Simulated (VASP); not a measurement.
Method: PBEsol GGA, VASP's PBE PAW potentials (set 64) (plane waves; VASP). For the first row: Numerical set-up: 400 eV cut-off, 8×8×8 Γ-centred mesh, tetrahedra with Blöchl corrections, potentials Ba_sv Si.

```json
[
 {"system": "BaSi2 (hypothetical fluorite structure, relaxed, space group Fm-3m)", "energy (eV/atom)": "-3.7801"},
 {"system": "Ba (bcc)", "energy (eV/atom)": "-2.1495"},
 {"system": "Si (diamond)", "energy (eV/atom)": "-5.7459"}
]
```

The references are the elements' solids at the same level; no temperature or zero-point terms are added.

Task: What is the formation energy per atom of BaSi$_{2}$ in the hypothetical fluorite structure?

Result: The references average (1×(-2.1495) + 2×(-5.7459))/3 = -4.5471 eV, so the formation energy is -3.7801 − (-4.5471) = 0.767 eV/atom. The positive value belongs to the fluorite cell, not to real BaSi$_{2}$, which is orthorhombic with Si$_{4}$ tetrahedra.
